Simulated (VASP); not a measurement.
# BaAlGeH (P1) in VASP: a series of runs

BaAlGeH is run at these levels: r2SCAN, LDA; tasks: single point.

All numbers are computed with VASP 6.6.1; they aren't measurements. Logs are shortened: lines on timing, memory, paths and dates and some standing lists are left out, and cuts for length are marked.

### Step 1. The cell of the first run

The typed cell holds 8 atoms: a = 6.635 Å, b = 4.564 Å, c = 6.905 Å, α = 67.88°, β = 99.10°, γ = 72.31°.

### Step 2. Single point, r2SCAN

POSCAR reads:

```
BaAlGeH
1.0
    2.1433970300      3.7132391900     -5.0639975300
   -2.2684101900      3.9588579100      0.1251176900
    2.0500773600      4.0062454100      5.2364986600
Ba Al Ge H
2 2 2 2
Direct
    0.0068640000      0.9912730000      0.9968660000
    0.5125230000      0.9712180000      0.5190150000
    0.0647260000      0.6748000000      0.6017150000
    0.5751200000      0.6679940000      0.1093780000
    0.4308990000      0.3715320000      0.8818520000
    0.9449220000      0.3158970000      0.3980470000
    0.3917160000      0.6587350000      0.2719260000
    0.8941730000      0.6524970000      0.7722140000
```

INCAR.step1 reads:

```
SYSTEM = BaAlGeH
ALGO = Normal
EDIFF = 1E-4
ENCUT = 520
GGA = PE
ISMEAR = 0
LASPH = .TRUE.
LCHARG = .FALSE.
LREAL = .FALSE.
LWAVE = .TRUE.
NBANDS = 38
NELM = 100
PREC = Accurate
SIGMA = 0.1199
```

INCAR.step2 reads:

```
SYSTEM = BaAlGeH
ALGO = Normal
EDIFF = 1E-7
ENCUT = 520
ISIF = 2
ISMEAR = 0
ISTART = 1
LASPH = .TRUE.
LCHARG = .FALSE.
LMIXTAU = .TRUE.
LREAL = .FALSE.
LWAVE = .FALSE.
METAGGA = R2SCAN
NBANDS = 38
NELM = 100
PREC = Accurate
SIGMA = 0.1199
```

KPOINTS reads:

```
Automatic mesh
0
Gamma
  3 5 3
  0 0 0.5
```

Potentials or basis: VASP PAW PBE potentials, release 64 (Ba_sv, Al, Ge_d, H).

The run is started by

```bash
$ cat potpaw_PBE.64/Ba_sv/POTCAR potpaw_PBE.64/Al/POTCAR potpaw_PBE.64/Ge_d/POTCAR potpaw_PBE.64/H/POTCAR > POTCAR
$ cp INCAR.step1 INCAR
$ mpirun -np 1 vasp_std > vasp.out
$ cp INCAR.step2 INCAR
$ mpirun -np 1 vasp_std > vasp.out
```

OUTCAR:

```text
SYSTEM = BaAlGeH
   EDIFF = 1E-7
   ENCUT = 520
   ISIF = 2
   ISMEAR = 0
   ISTART = 1
   LASPH = .TRUE.
   LREAL = .FALSE.
   METAGGA = R2SCAN
   NELM = 100
   PREC = Accurate

 ion  position               nearest neighbor table
   1  0.007  0.991  0.997-   7 2.52   8 2.61   8 2.74   4 3.44   3 3.46   6 3.47   5 3.50   3 3.56
                             6 3.62   4 3.66   6 3.73   5 3.76   5 3.77   3 3.78   4 3.93   2 4.27
   2  0.513  0.971  0.519-   8 2.46   7 2.72   7 2.77   5 3.20   3 3.37   6 3.43   4 3.56   4 3.61
                             5 3.63   3 3.66   4 3.68   6 3.73   3 3.95   1 4.27   1 4.32   1 4.47
   3  0.065  0.675  0.602-   8 1.75   5 2.45   6 2.51   6 2.73   2 3.37   1 3.46   1 3.56   2 3.66
                             1 3.78   2 3.95
   4  0.575  0.668  0.109-   7 1.78   6 2.49   5 2.67   5 2.75   1 3.44   2 3.56   2 3.61   1 3.66
                             2 3.68   1 3.93
   5  0.431  0.372  0.882-   3 2.45   4 2.67   4 2.75   2 3.20   1 3.50   2 3.63   1 3.76   1 3.77

   6  0.945  0.316  0.398-   4 2.49   3 2.51   3 2.73   2 3.43   1 3.47   1 3.62   2 3.73   1 3.73

   7  0.392  0.659  0.272-   4 1.78   1 2.52   2 2.72   2 2.77
   8  0.894  0.652  0.772-   3 1.75   2 2.46   1 2.61   1 2.74

  LATTYP: Found a triclinic cell.
 ALAT       =     6.6352367776
 B/A-ratio  =     1.1268119971
 C/A-ratio  =     0.6879055481
 COS(alpha) =     0.0069010784
 COS(beta)  =     0.3039190522
 COS(gamma) =     0.5558325544

  Lattice vectors:

 A1 = (  -2.1433970300,  -3.7132391900,   5.0639975300)
 A2 = (  -6.4618845800,  -3.7606266900,  -0.0473834400)
 A3 = (   2.2684101900,  -3.9588579100,  -0.1251176900)

Analysis of symmetry for initial positions (statically):
=====================================================================
 Subroutine PRICEL returns:
 Original cell was already a primitive cell.

 Routine SETGRP: Setting up the symmetry group for a
 triclinic supercell.

 Subroutine GETGRP returns: Found  1 space group operations
 (whereof  1 operations were pure point group operations)
 out of a pool of  2 trial point group operations.

The static configuration has the point symmetry C_1 .

Analysis of symmetry for dynamics (positions and initial velocities):
=====================================================================
 Subroutine PRICEL returns:
 Original cell was already a primitive cell.

 Routine SETGRP: Setting up the symmetry group for a
 triclinic supercell.

 Subroutine GETGRP returns: Found  1 space group operations
 (whereof  1 operations were pure point group operations)
 out of a pool of  2 trial point group operations.

The dynamic configuration has the point symmetry C_1 .

 Subroutine INISYM returns: Found  1 space group operations
 (whereof  1 operations are pure point group operations),
 and found     1 'primitive' translations

----------------------------------------------------------------------------------------

                                     Primitive cell

  volume of cell :     175.5396

  direct lattice vectors                    reciprocal lattice vectors
     2.143397030  3.713239190 -5.063997530     0.115240708  0.069129879 -0.098005110
    -2.268410190  3.958857910  0.125117690    -0.226342091  0.123080425 -0.005551723
     2.050077360  4.006245410  5.236498660     0.116852519  0.063911789  0.096323329

  length of vectors
     6.635236778  4.564416192  6.904617128     0.166326072  0.257702066  0.164369741

  position of ions in fractional coordinates (direct lattice)
     0.006864000  0.991273000  0.996866000
     0.512523000  0.971218000  0.519015000
     0.064726000  0.674800000  0.601715000
     0.575120000  0.667994000  0.109378000
     0.430899000  0.371532000  0.881852000
     0.944922000  0.315897000  0.398047000
     0.391716000  0.658735000  0.271926000
     0.894173000  0.652497000  0.772214000

  ion indices of the primitive-cell ions
   primitive index   ion index
                 1           1
                 2           2
                 3           3
                 4           4
                 5           5
                 6           6
                 7           7
                 8           8

----------------------------------------------------------------------------------------

 KPOINTS: Automatic mesh

Automatic generation of k-mesh.
 Grid dimensions read from file:
 generate k-points for:    3    5    3

 Generating k-lattice:

  Cartesian coordinates                     Fractional coordinates (reciprocal lattice)
     0.038413569  0.023043293 -0.032668370     0.333333333  0.000000000  0.000000000
    -0.045268418  0.024616085 -0.001110345     0.000000000  0.200000000 -0.000000000
     0.038950840  0.021303930  0.032107776     0.000000000 -0.000000000  0.333333333

  Length of vectors
     0.055442024  0.051540413  0.054789914

  Shift w.r.t. Gamma in fractional coordinates (k-lattice)
     0.000000000  0.000000000  0.500000000

 Subroutine IBZKPT returns following result:
 ===========================================

 Found     23 irreducible k-points:

 Following reciprocal coordinates:
            Coordinates               Weight
  0.000000  0.000000  0.166667      2.000000
  0.333333  0.000000  0.166667      2.000000
 -0.333333  0.000000  0.166667      2.000000
  0.000000  0.200000  0.166667      2.000000
  0.333333  0.200000  0.166667      2.000000
 -0.333333  0.200000  0.166667      2.000000
[... 15 lines left out ...]
  0.333333  0.400000  0.500000      2.000000
 -0.333333  0.400000  0.500000      2.000000
   k-points           NKPTS =     23   k-points in BZ     NKDIM =     23   number of bands    NBANDS=     38
   number of dos      NEDOS =    301   number of ions     NIONS =      8
   total plane-waves  NPLWV =  97200
   dimension x,y,z NGX =    50 NGY =   36 NGZ =   54
   dimension x,y,z NGXF=   100 NGYF=   72 NGZF=  108
   ions per type =               2   2   2   2
   NGX,Y,Z   is equivalent  to a cutoff of  12.53, 13.11, 13.00 a.u.
   NGXF,Y,Z  is equivalent  to a cutoff of  25.06, 26.22, 26.00 a.u.
 SYSTEM =  BaAlGeH
   PREC   = accura    normal or accurate (medium, high low for compatibility)
   ISTART =      1    job   : 0-new  1-cont  2-samecut
   ICHARG =      0    charge: 1-file 2-atom 10-const
   ISPIN  =      1    spin polarized calculation?
   LNONCOLLINEAR =      F non collinear calculations
   LSORBIT =      F    spin-orbit coupling
   LASPH  =      T    aspherical Exc in radial PAW
   ENCUT  =  520.0 eV  38.22 Ry    6.18 a.u.  12.34  8.49 12.84*2*pi/ulx,y,z
   NELM   =    100;   NELMIN=  2; NELMDL=  0     # of ELM steps
   EDIFF  = 0.1E-06   stopping-criterion for ELM
   LREAL  =      F    real-space projection
   EDIFFG = 0.1E-05   stopping-criterion for IOM
   NSW    =      0    number of steps for IOM
   IBRION =     -1    ionic relax: 0-MD 1-quasi-New 2-CG
   NFREE  =      0    steps in history (QN), initial steepest desc. (CG)
   ISIF   =      2    stress and relaxation
   ISYM   =      2    0-nonsym 1-usesym 2-fastsym
   POTIM  = 0.5000    time-step for ionic-motion
   TEBEG  =    0.0;   TEEND  =   0.0 temperature during run
   PSTRESS=    0.0 pullay stress
   NELECT =      56.0000    total number of electrons
   NUPDOWN=      -1.0000    fix difference up-down
   EMIN   =  10.00;   EMAX   =-10.00  energy-range for DOS
   EFERMI =   0.00;   METHOD = LEGACY
   ISMEAR =     0;   SIGMA  =   0.12  broadening in eV -4-tet -1-fermi 0-gaus
   EFERMI_NEDOS =   21; number of points for ismear=-14 and -15
   IALGO  =     38    algorithm
   IMIX   =      4    mixing-type and parameters
     AMIX     =   0.40;   BMIX     =  1.00
     AMIX_MAG =   1.60;   BMIX_MAG =  1.00
  volume/ion in A,a.u.               =      21.94       148.07
  Fermi-wavevector in a.u.,A,eV,Ry     =   1.118611  2.113869 17.024849  1.251291
  Thomas-Fermi vector in A             =   2.255244
   LORBIT       =      0    0 simple, 1 ext, 2 COOP (PROOUT), +10 PAW based schemes
   METAGGA = R2SCAN    functional components
   LHFCALC =     F    Hartree Fock is set to
   AEXX    =    0.0000 exact exchange contribution
   IVDW    =     0    specifies the selected vdW correction
   LEPSILON=     F    determine dielectric tensor
   LRPA    =     F    only Hartree local field effects (RPA)
 non-spin polarized calculation
 Gauss-broadening in eV      SIGMA  =   0.12
  energy-cutoff  :      520.00
  volume of cell :      175.54
 maximum number of plane-waves:      4754
 NGX is ok and might be reduce to    50
   NGX = 25   NGY = 17   NGZ = 25

 number of electron      55.9999997 magnetization

 Free energy of the ion-electron system (eV)
  ---------------------------------------------------
  ext. energy  EPLUGINS =         0.00000000
  ---------------------------------------------------
  free energy    TOTEN  =      -105.47724476 eV

  energy without entropy =     -105.47724468  energy(sigma->0) =     -105.47724472

 E-fermi :   3.7538     XC(G=0):  -9.8229

 val. band max:        3.3524698169   @ k =   0.3333   0.0000   0.5000
 cond. band min:       4.1550523810   @ k =   0.3333   0.0000   0.5000
 fundamental gap:      0.8025825642
 Fermi energy:         3.7537602198

 k-point     1 :       0.0000    0.0000    0.1667
  band No.  band energies     occupation
      1     -24.8988      2.00000
      2     -24.8159      2.00000
      3     -20.5789      2.00000
      4     -20.5742      2.00000
      5     -20.5241      2.00000
      6     -20.5222      2.00000
[... 30 lines left out ...]
     37       8.1734      0.00000
     38       8.3519      0.00000

 k-point     2 :       0.3333    0.0000    0.1667
  band No.  band energies     occupation
      1     -24.8933      2.00000
      2     -24.8211      2.00000
      3     -20.5788      2.00000
      4     -20.5742      2.00000
      5     -20.5241      2.00000
      6     -20.5222      2.00000
[... 30 lines left out ...]
     37       7.7678      0.00000
     38       8.1905      0.00000

 k-point     3 :      -0.3333    0.0000    0.1667
  band No.  band energies     occupation
      1     -24.8978      2.00000
      2     -24.8164      2.00000
      3     -20.5788      2.00000
      4     -20.5742      2.00000
      5     -20.5241      2.00000
      6     -20.5222      2.00000
[... 30 lines left out ...]
     37       8.2346      0.00000
     38       8.3164      0.00000

 k-point     4 :       0.0000    0.2000    0.1667
  band No.  band energies     occupation
      1     -24.8934      2.00000
      2     -24.8123      2.00000
      3     -20.5783      2.00000
      4     -20.5744      2.00000
      5     -20.5242      2.00000
      6     -20.5222      2.00000
[... 30 lines left out ...]
     37       8.3567      0.00000
     38       8.4555      0.00000
[... 662 lines left out ...]
      4     -20.5748      2.00000
      5     -20.5243      2.00000
      6     -20.5223      2.00000
[... 30 lines left out ...]
     37       8.4091      0.00000
     38       8.6977      0.00000

 k-point    22 :       0.3333    0.4000    0.5000
  band No.  band energies     occupation
      1     -24.8810      2.00000
      2     -24.8097      2.00000
      3     -20.5774      2.00000
      4     -20.5748      2.00000
      5     -20.5244      2.00000
      6     -20.5222      2.00000
[... 30 lines left out ...]
     37       8.7625      0.00000
     38       9.0094      0.00000

 k-point    23 :      -0.3333    0.4000    0.5000
  band No.  band energies     occupation
      1     -24.8809      2.00000
      2     -24.8097      2.00000
      3     -20.5774      2.00000
      4     -20.5747      2.00000
      5     -20.5244      2.00000
      6     -20.5223      2.00000
[... 30 lines left out ...]
     37       8.9694      0.00000
     38       9.0471      0.00000

------------------------ aborting loop because EDIFF is reached ----------------------------------------

  FORCE on cell =-STRESS in cart. coord.  units (eV):
  Direction    XX          YY          ZZ          XY          YZ          ZX
  --------------------------------------------------------------------------------------
  -------------------------------------------------------------------------------------
  Total        1.4194311     -3.9697953      0.8639942      2.7999753     -3.1886126     -0.1466047
  in kB       12.9553726    -36.2329521      7.8858118     25.5558191    -29.1029736     -1.3380841
  external PRESSURE =      -5.1305892 kB  Pullay stress =       0.0000000 kB

 VOLUME and BASIS-vectors are now :
 -----------------------------------------------------------------------------
  energy-cutoff  :      520.00
  volume of cell :      175.54
      direct lattice vectors                 reciprocal lattice vectors
     2.143397030  3.713239190 -5.063997530     0.115240708  0.069129879 -0.098005110
    -2.268410190  3.958857910  0.125117690    -0.226342091  0.123080425 -0.005551723
     2.050077360  4.006245410  5.236498660     0.116852519  0.063911789  0.096323329

 POSITION                                       TOTAL-FORCE (eV/Angst)
 -----------------------------------------------------------------------------------
     -0.19025      7.94349      5.30935        -0.065717     -0.043191      0.118111
     -0.04056      7.82734      0.24392        -0.978663     -0.091066     -0.242670
     -0.15843      5.32240      2.90754         0.102860     -0.475590      0.190665
     -0.05834      5.21825     -2.25607        -0.430114     -0.219128      0.512934
      1.88867      6.60379      2.48223         1.348468      0.049420      0.141285
      2.12479      6.35399     -2.66119        -0.223793      0.545437     -0.023912
     -0.09721      5.15178     -0.47729         0.104138      0.130326     -0.411837
      2.01954      8.99710     -0.40275         0.142821      0.103791     -0.284575
 -----------------------------------------------------------------------------------
    total drift:                                0.004762      0.001387      0.001651

  FREE ENERGIE OF THE ION-ELECTRON SYSTEM (eV)
  ---------------------------------------------------
  free  energy   TOTEN  =      -105.4772447599 eV

  energy  without entropy=     -105.4772446778  energy(sigma->0) =     -105.47724472
```

It took 10 min on 1 thread of Intel Xeon Platinum 8259CL at 2.50GHz (Skylake/Cascade Lake), shared host; peak memory 0.43 GiB.

What came out:

```
Free energy            : -105.4772 eV
Pressure               : -0.5 GPa
Largest force          : 1.357 eV/Å
Band gap on the k mesh : 0.80 eV
```

Forces in eV/Å, atoms in the order of the input:
```
Ba  -0.066 -0.043  0.118
Ba  -0.979 -0.091 -0.243
Al   0.103 -0.476  0.191
Al  -0.430 -0.219  0.513
Ge   1.348  0.049  0.141
Ge  -0.224  0.545 -0.024
H    0.104  0.130 -0.412
H    0.143  0.104 -0.285
```

Caveat: the PAW data sets were made with another functional, which shifts forces and pressure a little; spin-orbit coupling is left out, which moves the levels of the heavy elements; a shifted mesh leaves out Γ, where band edges can lie. A k mesh can miss the band edges.

### Step 3. Single point, LDA

INCAR reads:

```
  PREC = Accurate
  ENCUT = 520
  EDIFF = 1E-6
  ISMEAR = 0
  SIGMA = 0.1199
  LREAL = False
  LASPH = True
  NELM = 100
  ALGO = Normal
  ISIF = 2
  LWAVE = False
  LCHARG = False
  GGA = CA
  NBANDS = 38
```

KPOINTS is that of step 2.

POSCAR is that of step 2.

Potentials or basis: VASP PAW LDA potentials, release 64 (Ba_sv, Al, Ge_d, H).

The run is started by

```bash
$ cat potpaw_LDA.64/Ba_sv/POTCAR potpaw_LDA.64/Al/POTCAR potpaw_LDA.64/Ge_d/POTCAR potpaw_LDA.64/H/POTCAR > POTCAR
$ mpirun -np 1 vasp_std > vasp.out
```

OUTCAR:

```text
PREC = Accurate
   ENCUT = 520
   EDIFF = 1E-6
   ISMEAR = 0
   LREAL = False
   LASPH = True
   NELM = 100
   ISIF = 2
   GGA = CA

 ion  position               nearest neighbor table
   1  0.007  0.991  0.997-   7 2.52   8 2.61   8 2.74   4 3.44   3 3.46   6 3.47   5 3.50   3 3.56
                             6 3.62   4 3.66   6 3.73   5 3.76   5 3.77   3 3.78   4 3.93   2 4.27
   2  0.513  0.971  0.519-   8 2.46   7 2.72   7 2.77   5 3.20   3 3.37   6 3.43   4 3.56   4 3.61
[... 1167 lines left out ...]
  Total       -1.7774300     -6.6001918     -2.4531031      2.5180526     -2.7764624     -0.2021619
  in kB      -16.2228859    -60.2409975    -22.3898613     22.9826653    -25.3412126     -1.8451638
  external PRESSURE =     -32.9512482 kB  Pullay stress =       0.0000000 kB

 VOLUME and BASIS-vectors are now :
 -----------------------------------------------------------------------------
  energy-cutoff  :      520.00
  volume of cell :      175.54
      direct lattice vectors                 reciprocal lattice vectors
     2.143397030  3.713239190 -5.063997530     0.115240708  0.069129879 -0.098005110
    -2.268410190  3.958857910  0.125117690    -0.226342091  0.123080425 -0.005551723
     2.050077360  4.006245410  5.236498660     0.116852519  0.063911789  0.096323329

 POSITION                                       TOTAL-FORCE (eV/Angst)
 -----------------------------------------------------------------------------------
     -0.19025      7.94349      5.30935        -0.058340     -0.047121      0.105850
     -0.04056      7.82734      0.24392        -0.868888     -0.090012     -0.187359
     -0.15843      5.32240      2.90754         0.064237     -0.460940      0.053395
     -0.05834      5.21825     -2.25607        -0.421917     -0.197152      0.333531
      1.88867      6.60379      2.48223         1.220277      0.073093      0.086082
      2.12479      6.35399     -2.66119        -0.167310      0.521133     -0.050318
     -0.09721      5.15178     -0.47729         0.091030      0.105748     -0.235604
      2.01954      8.99710     -0.40275         0.140911      0.095250     -0.105576
 -----------------------------------------------------------------------------------
    total drift:                               -0.000601      0.000020     -0.000293

  FREE ENERGIE OF THE ION-ELECTRON SYSTEM (eV)
  ---------------------------------------------------
  free  energy   TOTEN  =       -34.3331103000 eV

  energy  without entropy=      -34.3330770950  energy(sigma->0) =      -34.33309370
```

stdout:

```text
POSCAR found type information on POSCAR BaAlGeH
 POSCAR found :  4 types and       8 ions
 scaLAPACK will be used
 LDA part: xc-table for (Slater(with rela. corr.)+CA(PZ))
 , standard interpolation
 POSCAR, INCAR and KPOINTS ok, starting setup
 FFT: planning ... GRIDC
 FFT: planning ... GRID_SOFT
 FFT: planning ... GRID
 WAVECAR not read
 entering main loop
```

Wall time 2.1 min (1 thread of Intel Xeon Platinum 8259CL at 2.50GHz (Skylake/Cascade Lake), shared host); peak memory 0.33 GiB.

What came out:

| Property | Result |
| --- | --- |
| Free energy | -34.3331 eV |
| Pressure | -3.3 GPa |
| Largest force | 1.225 eV/Å |
| Band gap on the k mesh | 0.55 eV |

Forces on the atoms (eV/Å):
```
Ba  -0.058 -0.047  0.106
Ba  -0.869 -0.090 -0.187
Al   0.064 -0.461  0.053
Al  -0.422 -0.197  0.334
Ge   1.220  0.073  0.086
Ge  -0.167  0.521 -0.050
H    0.091  0.106 -0.236
H    0.141  0.095 -0.106
```

Levels at points of the mesh, in eV from the valence-band top:
| k point | band 25 | band 26 | band 27 | band 28 | band 29 | band 30 | band 31 | band 32 |
| --- | --- | --- | --- | --- | --- | --- | --- | --- |
| (0.00, 0.00, 0.50) | -1.21 | -0.93 | -0.49 | -0.21 | 1.05 | 1.11 | 2.01 | 2.22 |

Caveat: the cell stands under tension; spin-orbit coupling is left out, which moves the levels of the heavy elements; a shifted mesh leaves out Γ, where band edges can lie; forces of over 1 eV/Å act on the atoms, so gaps and moduli don't describe the material at rest.
